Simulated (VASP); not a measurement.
# Na2IF (R-3m) in VASP: single point with PBE

Aim: the single point of Na2IF with PBE.

Everything below comes from runs of VASP 6.6.1. Logs are shortened: lines on timing, memory, paths and dates and some standing lists are left out, and cuts for length are marked.

## (1) The cell of the first run

Symmetry: R-3m, No. 166, trigonal system. The conventional cell has a = 4.029 Å, b = 4.029 Å, c = 19.788 Å, α = 90.00°, β = 90.00°, γ = 120.00°. I (site symmetry -3m) has 6 Na at 3.12 Å and 6 I at 4.03 Å and 6 F at 4.04 Å within 4.1 Å. Within 3.5 Å of Na (site symmetry 3m) lie 3 F at 2.63 Å and 3 I at 3.12 Å and 3 Na at 3.38 Å. F (site symmetry -3m) has 6 Na at 2.63 Å within 3.5 Å.

## (2) Single point, PBE

Contents of INCAR:

```
SYSTEM = Na2IF
PREC = Accurate
ENCUT = 520
EDIFF = 1E-7
ISMEAR = -1
SIGMA = 0.03
LREAL = .FALSE.
LASPH = .TRUE.
NELM = 100
ALGO = Normal
ISIF = 2
LWAVE = .FALSE.
LCHARG = .FALSE.
GGA = PE
NBANDS = 22
```

Contents of KPOINTS:

```
Automatic mesh
0
G
  10 10 10
  0 0 0
```

Contents of POSCAR:

```
Na2IF
1.0
    2.0147105230      1.1631936626      6.5960227615
   -2.0147105230      1.1631936626      6.5960227615
    0.0000000000     -2.3263873257      6.5960227614
I Na F
1 2 1
Direct
    0.0000000000      0.0000000000      0.0000000000
    0.7713723975      0.7713723975      0.7713723975
    0.2286276025      0.2286276025      0.2286276025
    0.5000000000      0.5000000000      0.5000000000
```

Potentials or basis: VASP PAW PBE potentials, release 64 (I, Na_pv, F).

Launch:

```console
$ cat potpaw_PBE.64/I/POTCAR potpaw_PBE.64/Na_pv/POTCAR potpaw_PBE.64/F/POTCAR > POTCAR
$ mpirun -np 1 vasp_std > vasp.out
```

OUTCAR:

```text
SYSTEM = Na2IF
   PREC = Accurate
   ENCUT = 520
   EDIFF = 1E-7
   ISMEAR = -1
   LREAL = .FALSE.
   LASPH = .TRUE.
   NELM = 100
   ISIF = 2
   GGA = PE

 ion  position               nearest neighbor table
   1  0.000  0.000  0.000-   2 3.12   3 3.12   2 3.12   2 3.12   3 3.12   3 3.12
   2  0.771  0.771  0.771-   1 3.12   1 3.12   1 3.12
   3  0.229  0.229  0.229-   1 3.12   1 3.12   1 3.12
   4  0.500  0.500  0.500-

  LATTYP: Found a trigonal (rhomboedric) cell.
 ALAT       =     6.9942543747
 COS(alpha) =     0.8340518333

  Lattice vectors:

 A1 = (   2.0147105230,   1.1631936626,   6.5960227615)
 A2 = (  -2.0147105230,   1.1631936626,   6.5960227615)
 A3 = (   0.0000000000,  -2.3263873257,   6.5960227614)

Analysis of symmetry for initial positions (statically):
=====================================================================
 Subroutine PRICEL returns:
 Original cell was already a primitive cell.

 Routine SETGRP: Setting up the symmetry group for a
 trigonal (rhombohedral) supercell.

 Subroutine GETGRP returns: Found 12 space group operations
 (whereof 12 operations were pure point group operations)
 out of a pool of 12 trial point group operations.

The static configuration has the point symmetry D_3d.

Analysis of symmetry for dynamics (positions and initial velocities):
=====================================================================
 Subroutine PRICEL returns:
 Original cell was already a primitive cell.

 Routine SETGRP: Setting up the symmetry group for a
 trigonal (rhombohedral) supercell.

 Subroutine GETGRP returns: Found 12 space group operations
 (whereof 12 operations were pure point group operations)
 out of a pool of 12 trial point group operations.

The dynamic configuration has the point symmetry D_3d.

 Subroutine INISYM returns: Found 12 space group operations
 (whereof 12 operations are pure point group operations),
 and found     1 'primitive' translations

----------------------------------------------------------------------------------------

                                     Primitive cell

  volume of cell :      92.7466

  direct lattice vectors                    reciprocal lattice vectors
     2.014710523  1.163193663  6.596022762     0.248174611  0.143283678  0.050535504
    -2.014710523  1.163193663  6.596022762    -0.248174611  0.143283678  0.050535504
     0.000000000 -2.326387326  6.596022761     0.000000000 -0.286567357  0.050535504

  length of vectors
     6.994254375  6.994254375  6.994254375     0.290989153  0.290989153  0.290989153

  position of ions in fractional coordinates (direct lattice)
     0.000000000  0.000000000  0.000000000
     0.771372398  0.771372398  0.771372398
     0.228627602  0.228627602  0.228627602
     0.500000000  0.500000000  0.500000000

  ion indices of the primitive-cell ions
   primitive index   ion index
                 1           1
                 2           2
                 3           3
                 4           4

----------------------------------------------------------------------------------------

 KPOINTS: Automatic mesh

Automatic generation of k-mesh.
 Grid dimensions read from file:
 generate k-points for:   10   10   10

 Generating k-lattice:

  Cartesian coordinates                     Fractional coordinates (reciprocal lattice)
     0.024817461  0.014328368  0.005053550     0.100000000 -0.000000000  0.000000000
    -0.024817461  0.014328368  0.005053550    -0.000000000  0.100000000  0.000000000
     0.000000000 -0.028656736  0.005053550     0.000000000  0.000000000  0.100000000

  Length of vectors
     0.029098915  0.029098915  0.029098915

  Shift w.r.t. Gamma in fractional coordinates (k-lattice)
     0.000000000  0.000000000  0.000000000

 Subroutine IBZKPT returns following result:
 ===========================================

 Found    116 irreducible k-points:

 Following reciprocal coordinates:
            Coordinates               Weight
  0.000000  0.000000  0.000000      1.000000
  0.100000  0.000000  0.000000      6.000000
  0.200000  0.000000  0.000000      6.000000
  0.300000 -0.000000 -0.000000      6.000000
  0.400000 -0.000000 -0.000000      6.000000
  0.500000  0.000000  0.000000      3.000000
[... 16 lines left out ...]
  0.300000  0.300000 -0.000000      6.000000
  0.400000  0.300000  0.000000     12.000000
 [... further k-points ...]
   k-points           NKPTS =    116   k-points in BZ     NKDIM =    116   number of bands    NBANDS=     22
   number of dos      NEDOS =    301   number of ions     NIONS =      4
   total plane-waves  NPLWV = 157464
   dimension x,y,z NGX =    54 NGY =   54 NGZ =   54
   dimension x,y,z NGXF=   108 NGYF=  108 NGZF=  108
   ions per type =               1   2   1
   NGX,Y,Z   is equivalent  to a cutoff of  12.84, 12.84, 12.84 a.u.
   NGXF,Y,Z  is equivalent  to a cutoff of  25.67, 25.67, 25.67 a.u.
 SYSTEM =  Na2IF
   PREC   = accura    normal or accurate (medium, high low for compatibility)
   ISTART =      0    job   : 0-new  1-cont  2-samecut
   ICHARG =      2    charge: 1-file 2-atom 10-const
   ISPIN  =      1    spin polarized calculation?
   LNONCOLLINEAR =      F non collinear calculations
   LSORBIT =      F    spin-orbit coupling
   LASPH  =      T    aspherical Exc in radial PAW
   ENCUT  =  520.0 eV  38.22 Ry    6.18 a.u.  13.00 13.00 13.00*2*pi/ulx,y,z
   NELM   =    100;   NELMIN=  2; NELMDL= -5     # of ELM steps
   EDIFF  = 0.1E-06   stopping-criterion for ELM
   LREAL  =      F    real-space projection
   EDIFFG = 0.1E-05   stopping-criterion for IOM
   NSW    =      0    number of steps for IOM
   IBRION =     -1    ionic relax: 0-MD 1-quasi-New 2-CG
   NFREE  =      0    steps in history (QN), initial steepest desc. (CG)
   ISIF   =      2    stress and relaxation
   ISYM   =      2    0-nonsym 1-usesym 2-fastsym
   POTIM  = 0.5000    time-step for ionic-motion
   TEBEG  =    0.0;   TEEND  =   0.0 temperature during run
   PSTRESS=    0.0 pullay stress
   NELECT =      28.0000    total number of electrons
   NUPDOWN=      -1.0000    fix difference up-down
   EMIN   =  10.00;   EMAX   =-10.00  energy-range for DOS
   EFERMI =   0.00;   METHOD = LEGACY
   ISMEAR =    -1;   SIGMA  =   0.03  broadening in eV -4-tet -1-fermi 0-gaus
   EFERMI_NEDOS =   21; number of points for ismear=-14 and -15
   IALGO  =     38    algorithm
   IMIX   =      4    mixing-type and parameters
     AMIX     =   0.40;   BMIX     =  1.00
     AMIX_MAG =   1.60;   BMIX_MAG =  1.00
  volume/ion in A,a.u.               =      23.19       156.47
  Fermi-wavevector in a.u.,A,eV,Ry     =   1.098234  2.075361 16.410225  1.206118
  Thomas-Fermi vector in A             =   2.234608
   LORBIT       =      0    0 simple, 1 ext, 2 COOP (PROOUT), +10 PAW based schemes
   GGA     = PE    functional components
   LHFCALC =     F    Hartree Fock is set to
   AEXX    =    0.0000 exact exchange contribution
   IVDW    =     0    specifies the selected vdW correction
   LEPSILON=     F    determine dielectric tensor
   LRPA    =     F    only Hartree local field effects (RPA)
 non-spin polarized calculation
  energy-cutoff  :      520.00
  volume of cell :       92.75
 maximum number of plane-waves:      2522
 NGX is ok and might be reduce to    54
   NGX = 27   NGY = 27   NGZ = 27

 number of electron      28.0000002 magnetization

 Free energy of the ion-electron system (eV)
  ---------------------------------------------------
  ext. energy  EPLUGINS =         0.00000000
  ---------------------------------------------------
  free energy    TOTEN  =       -13.20637103 eV

  energy without entropy =      -13.20637103  energy(sigma->0) =      -13.20637103

 E-fermi :   2.3461     XC(G=0):  -8.1155

 val. band max:        1.6686170666   @ k =   0.0000   0.0000   0.0000
 cond. band min:       3.5655157786   @ k =   0.0000   0.0000   0.0000
 fundamental gap:      1.8968987119
 Fermi energy:         2.3460937001

 k-point     1 :       0.0000    0.0000    0.0000
  band No.  band energies     occupation
      1     -21.7125      2.00000
      2     -21.6554      2.00000
      3     -21.6487      2.00000
      4     -21.6487      2.00000
      5     -21.6381      2.00000
      6     -21.6381      2.00000
[... 14 lines left out ...]
     21      11.3209      0.00000
     22      11.4093      0.00000

 k-point     2 :       0.1000    0.0000    0.0000
  band No.  band energies     occupation
      1     -21.7114      2.00000
      2     -21.6582      2.00000
      3     -21.6494      2.00000
      4     -21.6480      2.00000
      5     -21.6405      2.00000
      6     -21.6381      2.00000
[... 14 lines left out ...]
     21      11.1846      0.00000
     22      11.5397      0.00000

 k-point     3 :       0.2000    0.0000    0.0000
  band No.  band energies     occupation
      1     -21.7088      2.00000
      2     -21.6645      2.00000
      3     -21.6511      2.00000
      4     -21.6499      2.00000
      5     -21.6438      2.00000
      6     -21.6380      2.00000
[... 14 lines left out ...]
     21      11.3423      0.00000
     22      11.7564      0.00000

 k-point     4 :       0.3000   -0.0000   -0.0000
  band No.  band energies     occupation
      1     -21.7059      2.00000
      2     -21.6729      2.00000
      3     -21.6539      2.00000
      4     -21.6531      2.00000
      5     -21.6451      2.00000
      6     -21.6381      2.00000
[... 14 lines left out ...]
     21      11.6401      0.00000
     22      12.2062      0.00000

 k-point     5 :       0.4000   -0.0000   -0.0000
  band No.  band energies     occupation
      1     -21.7040      2.00000
      2     -21.6803      2.00000
      3     -21.6555      2.00000
      4     -21.6547      2.00000
      5     -21.6465      2.00000
      6     -21.6382      2.00000
[... 417 lines left out ...]
 k-point    22 :      -0.2000    0.2000    0.0000
  band No.  band energies     occupation
      1     -21.7038      2.00000
      2     -21.6716      2.00000
      3     -21.6680      2.00000
      4     -21.6464      2.00000
      5     -21.6453      2.00000
      6     -21.6397      2.00000
[... 14 lines left out ...]
     21      11.5101      0.00000
     22      12.6849      0.00000

 k-point    23 :       0.3000    0.3000   -0.0000
  band No.  band energies     occupation
      1     -21.7059      2.00000
      2     -21.6747      2.00000
      3     -21.6534      2.00000
      4     -21.6526      2.00000
      5     -21.6447      2.00000
      6     -21.6378      2.00000
[... 14 lines left out ...]
     21      11.8853      0.00000
     22      12.4222      0.00000

 k-point    24 :       0.4000    0.3000    0.0000
  band No.  band energies     occupation
      1     -21.7043      2.00000
      2     -21.6780      2.00000
      3     -21.6612      2.00000
      4     -21.6489      2.00000
      5     -21.6450      2.00000
      6     -21.6386      2.00000
[... 14 lines left out ...]
     21      11.6351      0.00000
     22      12.2576      0.00000

 [... further k-points ...]
[... 5 lines left out ...]
  --------------------------------------------------------------------------------------
  -------------------------------------------------------------------------------------
  Total       -0.0137819     -0.0137819      0.0063293      0.0000000     -0.0000000      0.0000000
  in kB       -0.2380791     -0.2380791      0.1093379      0.0000000     -0.0000000      0.0000000
  external PRESSURE =      -0.1222734 kB  Pullay stress =       0.0000000 kB

 VOLUME and BASIS-vectors are now :
 -----------------------------------------------------------------------------
  energy-cutoff  :      520.00
  volume of cell :       92.75
      direct lattice vectors                 reciprocal lattice vectors
     2.014710523  1.163193663  6.596022762     0.248174611  0.143283678  0.050535504
    -2.014710523  1.163193663  6.596022762    -0.248174611  0.143283678  0.050535504
     0.000000000 -2.326387326  6.596022761     0.000000000 -0.286567357  0.050535504

 POSITION                                       TOTAL-FORCE (eV/Angst)
 -----------------------------------------------------------------------------------
      0.00000      0.00000      0.00000         0.000000      0.000000      0.000000
      0.00000     -0.00000     15.26397         0.000000     -0.000000      0.001591
      0.00000     -0.00000      4.52410         0.000000      0.000000     -0.001591
      0.00000     -0.00000      9.89403        -0.000000      0.000000      0.000000
 -----------------------------------------------------------------------------------
    total drift:                               -0.000000      0.000000     -0.000000

  FREE ENERGIE OF THE ION-ELECTRON SYSTEM (eV)
  ---------------------------------------------------
  free  energy   TOTEN  =       -13.2063710303 eV

  energy  without entropy=      -13.2063710303  energy(sigma->0) =      -13.20637103
```

It took 15 min on 1 thread of Intel Xeon Platinum 8259CL at 2.50GHz (Skylake/Cascade Lake), shared host; peak memory 0.51 GiB.

What came out:

```
Free energy            : -13.2064 eV
Pressure               : 0.0 GPa
Band gap on the k mesh : 1.90 eV, direct
```

Caveat: spin-orbit coupling is left out, which moves the levels of the heavy elements.
